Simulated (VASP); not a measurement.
Consider the following.

```
BaTe
1.0
    5.01260     0.00000     0.00000
    0.00000     5.01260     0.00000
    0.00000     0.00000    29.36824
Ba Te
4 4
Cartesian
  0.00000   2.50630   9.36747
  2.50630   0.00000  12.91189
  0.00000   2.50630  16.45635
  2.50630   0.00000  20.00077
  0.00000   2.50630  12.91189
  2.50630   0.00000   9.36747
  0.00000   2.50630  20.00077
  2.50630   0.00000  16.45635
```

All values below come from PBE GGA, VASP's PBE PAW potentials (set 64) (plane waves; VASP 6.6.1). Settings: PREC = Normal, EDIFF = 1E-5, 400 eV cut-off, 4×4×1 Γ-centred mesh, Gaussian smearing of 0.050 eV, potentials Ba_sv Te.

**Question.** The ions are relaxed. Which structure does the run end with?

**Answer.** 
```
BaTe
1.0
    5.01260     0.00000     0.00000
    0.00000     5.01260     0.00000
    0.00000     0.00000    29.36824
Ba Te
4 4
Direct
  0.00000   0.50000   0.32176
  0.50000   0.00000   0.43837
  0.00000   0.50000   0.56163
  0.50000   0.00000   0.67824
  0.00000   0.50000   0.43957
  0.50000   0.00000   0.31815
  0.00000   0.50000   0.68185
  0.50000   0.00000   0.56043
```

**Question.** How much energy does the relaxation gain?

**Answer.** The energy (σ→0) changes by -3.3 meV/atom, in 6 ionic steps.

The cell is a thin slab with vacuum, built from BaTe (rock salt): (100) face.
